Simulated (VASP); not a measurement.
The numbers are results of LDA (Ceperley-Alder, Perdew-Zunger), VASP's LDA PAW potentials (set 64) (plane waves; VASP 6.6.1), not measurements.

A VASP calculation is set up with these files.

**KPOINTS**
```
Automatic
0
gamma
7 7 4
0 0 0
```

**INCAR**
```
SYSTEM = SnS2
PREC = Accurate
ENCUT = 500
EDIFF = 1E-6
NELM = 100
ALGO = Normal
LREAL = .FALSE.
LASPH = .TRUE.
ISMEAR = 0
SIGMA = 0.05
LMAXMIX = 4
LWAVE = .FALSE.
LCHARG = .FALSE.
IBRION = 2
ISIF = 3
NSW = 40
EDIFFG = -0.02
PSTRESS = 50
```

File POSCAR:
```
SnS2
1.0
  1.8155862773  -3.1446879496   0.0000000000
  1.8155862773   3.1446879496   0.0000000000
  0.0000000000   0.0000000000   5.7099782811
Sn S
1 2
Cart
  0.0000000000   0.0000000000   0.0000000000
  1.8155862773   1.0482314130   1.4675941969
  1.8155862773  -1.0482314130   4.2423840842
```

POTCAR, in this order: Sn_d S (LDA.64 set). Program: vasp_std.

Energy and stress use the plane-wave basis of the starting cell.

Estimate the energy per atom (σ→0), volume per atom.

The energy per atom (σ→0) is -4.996 eV/atom. The volume per atom is 19.58 Å³/atom.

OSZICAR:
```
...
       N       E                     dE             d eps       ncg     rms          rms(c)
DAV:   1    -0.149884803711E+02    0.28689E-02   -0.22717E-02  1211   0.227E+00    0.165E-01
DAV:   2    -0.149879113892E+02    0.56898E-03   -0.15016E-03  1253   0.604E-01    0.765E-02
DAV:   3    -0.149877542087E+02    0.15718E-03   -0.49452E-04  1239   0.373E-01    0.214E-02
DAV:   4    -0.149877507092E+02    0.34995E-05   -0.34165E-05  1099   0.543E-02    0.111E-02
DAV:   5    -0.149877488511E+02    0.18581E-05   -0.22025E-06  1081   0.247E-02    0.416E-03
DAV:   6    -0.149877487996E+02    0.51466E-07   -0.34509E-07   579   0.667E-03
  12 F= -.13154521E+02 E0= -.13154521E+02  d E =-.434100E-03
```

The compound is SnS2 in the 1T layered structure. This run relaxes it under an external pressure of 5 GPa. F and E0 in the last OSZICAR line include the pressure–volume term, so they are enthalpies; the energy per atom given above leaves that term out. Symmetry was kept, so distortions that lower it aren't found.
